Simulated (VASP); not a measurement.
A convergence study with VASP on Ni (space group Fm-3m): a few settings are varied, all else stays as given below, so the limit is that of these other settings.

```
CELL_PARAMETERS angstrom
      0.00000     1.75472     1.75472
      1.75472     0.00000     1.75472
      1.75472     1.75472     0.00000
ATOMIC_POSITIONS crystal
  Ni 0.00000 0.00000 0.00000
```
Starting moments (μB, in the order of the record's atoms Ni): 1.0.

Level of theory: PBE GGA, VASP's PBE PAW potentials (set 64) (plane waves; VASP). The last row used: 300 eV cut-off, 16×16×16 Γ-centred mesh, Gaussian smearing of 0.10 eV, potentials Ni.

```tsv
setting	E (eV/atom)	pressure (GPa)	moment (μB)	irreducible k-points
NBANDS = 5	-5.2278	4.10	0.000	145
NBANDS = 6	-5.4807	0.90	0.594	145
NBANDS = 7	-5.4807	0.93	0.594	145
NBANDS = 8	-5.4807	0.94	0.594	145
NBANDS = 9	-5.4807	0.93	0.594	145
NBANDS = 11	-5.4807	0.92	0.594	145
NBANDS = 15	-5.4807	0.93	0.594	145
NBANDS = 21	-5.4807	0.94	0.594	145
NBANDS = 37	-5.4807	0.95	0.594	145
```

VASP warned of too few bands at NBANDS = 5; NBANDS = 6.

Left out are rungs that failed or repeat a setting and relaxations that didn't move; long series are thinned to 24 rows.

The structure is a typed Ni crystal (space group no. 225). The cell was not relaxed at this level. The zero moment at NBANDS = 5 is an artefact of too few bands, not a property of Ni.
